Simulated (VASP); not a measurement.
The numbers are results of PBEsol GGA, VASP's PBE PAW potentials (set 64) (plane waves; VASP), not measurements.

The input files of a VASP run:

File POSCAR:
```
VS2
1
    3.1186446824     0.0000000000    -0.0000000000
   -1.5593223412     2.7008254244     0.0000000000
   -0.0000000000     0.0000000000    11.7365350349
V S
2 4
Direct
  0.6666670000   0.3333330000   0.7500000000
  0.3333330000   0.6666670000   0.2500000000
  0.3333330000   0.6666670000   0.8758154281
  0.6666670000   0.3333330000   0.1241845719
  0.6666670000   0.3333330000   0.3758154281
  0.3333330000   0.6666670000   0.6241845719
```

**INCAR**
```
ISPIN=2   ! spin-polarised
NELM=100   ! most electronic steps
LASPH=.TRUE.   ! aspherical one-centre terms
SIGMA=0.05   ! width (eV)
SYSTEM=VS2
LORBIT=11
GGA=PS   ! PBEsol
ENCUT=400   ! plane-wave cut-off (eV)
ICHARG=11   ! fixed density
ALGO=Normal   ! blocked Davidson
LREAL=.FALSE.
PREC=Accurate
LCHARG=.FALSE.
ISMEAR=0   ! Gaussian
EDIFF=1E-7
LMAXMIX=4
LWAVE=.FALSE.
```

### KPOINTS
```
k-points along high-symmetry lines
10
Line-mode
Reciprocal
  0.000000   0.000000   0.000000 ! GAMMA
  0.500000   0.000000   0.000000 ! M

  0.500000   0.000000   0.000000 ! M
  0.333333   0.333333   0.000000 ! K

  0.333333   0.333333   0.000000 ! K
  0.000000   0.000000   0.000000 ! GAMMA

  0.000000   0.000000   0.000000 ! GAMMA
  0.000000   0.000000   0.500000 ! A

  0.000000   0.000000   0.500000 ! A
  0.500000   0.000000   0.500000 ! L

  0.500000   0.000000   0.500000 ! L
  0.333333   0.333333   0.500000 ! H

  0.333333   0.333333   0.500000 ! H
  0.000000   0.000000   0.500000 ! A

  0.500000   0.000000   0.500000 ! L
  0.500000   0.000000   0.000000 ! M

  0.333333   0.333333   0.500000 ! H
  0.333333   0.333333   0.000000 ! K
```

POTCAR, in this order: V_sv S (PBE.64 set). Program: vasp_std. Read from the step before: CHGCAR. The INCAR's line for the spin-polarised start is left out here.

Output

### OSZICAR
```
       N       E                     dE             d eps       ncg     rms          rms(c)
DAV:   1     0.453326724797E+03    0.45333E+03   -0.24953E+04 12960   0.130E+03
DAV:   2    -0.780188101129E+01   -0.46113E+03   -0.44674E+03 12776   0.402E+02
DAV:   3    -0.411516683223E+02   -0.33350E+02   -0.31830E+02 14662   0.993E+01
DAV:   4    -0.420129280049E+02   -0.86126E+00   -0.84187E+00 13206   0.157E+01
DAV:   5    -0.420369893968E+02   -0.24061E-01   -0.23997E-01 14247   0.248E+00
DAV:   6    -0.420375536133E+02   -0.56422E-03   -0.56403E-03 13662   0.373E-01
DAV:   7    -0.420375707776E+02   -0.17164E-04   -0.17153E-04 14499   0.600E-02
DAV:   8    -0.420375712865E+02   -0.50893E-06   -0.50879E-06 13651   0.979E-03
DAV:   9    -0.420375713105E+02   -0.23932E-07   -0.23284E-07 10422   0.176E-03
   1 F= -.42037571E+02 E0= -.42035569E+02  d E =-.400540E-02  mag=    -0.0000
```

**OUTCAR**
```



 magnetization (x)

# of ion       s       p       d       tot
------------------------------------------
    1       -0.000  -0.000  -0.000  -0.000
    2       -0.000  -0.000  -0.000  -0.000
    3       -0.000   0.000   0.000   0.000
    4       -0.000   0.000   0.000   0.000
    5       -0.000   0.000   0.000   0.000
    6       -0.000   0.000   0.000   0.000
--------------------------------------------------
tot         -0.000   0.000  -0.000  -0.000
```
(Selected blocks of OUTCAR.)

**OUTCAR**
```
 val. band max:        6.6071781631   @ k =   0.0370   0.0370   0.0000

 cond. band min:       6.6606726399   @ k =   0.2963   0.2963   0.0000



 spin component 1

 k-point     1 :       0.0000    0.0000    0.0000
  band No.  band energies     occupation
      1     -57.5365      1.00000
      2     -57.5363      1.00000
      3     -31.4816      1.00000
      4     -31.4813      1.00000
      5     -31.4541      1.00000
      6     -31.4541      1.00000
      7     -31.4538      1.00000
      8     -31.4538      1.00000
      9      -8.0839      1.00000
     10      -7.7310      1.00000
     11      -6.8478      1.00000
     12      -6.2485      1.00000
     13       0.2201      1.00000
     14       1.7636      1.00000
     15       3.6617      1.00000
     16       4.5262      1.00000
     17       4.5262      1.00000
     18       4.5486      1.00000
     19       4.5486      1.00000
     20       5.5072      1.00000
     21       5.5072      1.00000
     22       5.5700      1.00000
     23       5.5701      1.00000
     24       6.5028      0.99908
     25       6.6041      0.59830
     26       7.5160      0.00000
     27       9.2194      0.00000
     28       9.2257      0.00000
     29       9.2799      0.00000
     30       9.3416      0.00000
     31       9.4153      0.00000

 k-point     2 :       0.0556    0.0000    0.0000
  band No.  band energies     occupation
      1     -57.5358      1.00000
      2     -57.5357      1.00000
      3     -31.4805      1.00000
      4     -31.4802      1.00000
      5     -31.4595      1.00000
      6     -31.4594      1.00000
      7     -31.4553      1.00000
      8     -31.4551      1.00000
      9      -8.0368      1.00000
     10      -7.6850      1.00000
     11      -6.8140      1.00000
     12      -6.2201      1.00000
     13       0.2692      1.00000
     14       1.8076      1.00000
     15       3.6360      1.00000
     16       4.4048      1.00000
...
```

The density is held fixed in this step, so its total energy and stress have no physical meaning. The bands are those of a metal: the "val. band max" and "cond. band min" lines give only the nearest sampled levels below and above the Fermi level, not the edges of a gap. Without a dispersion term in the relaxation, distances and binding between the weakly bound layers, chains or molecules are unreliable, and so is what depends on them. The density read in has no moments, and this step can't change it, so the bands are those of the non-magnetic state; magnetic orders were not tried in this run.

The structure comes from a computed database's VS2 entry (P6_3/mmc); how it stands against other phases isn't given here. It was relaxed first, which changed the volume by -11 %.
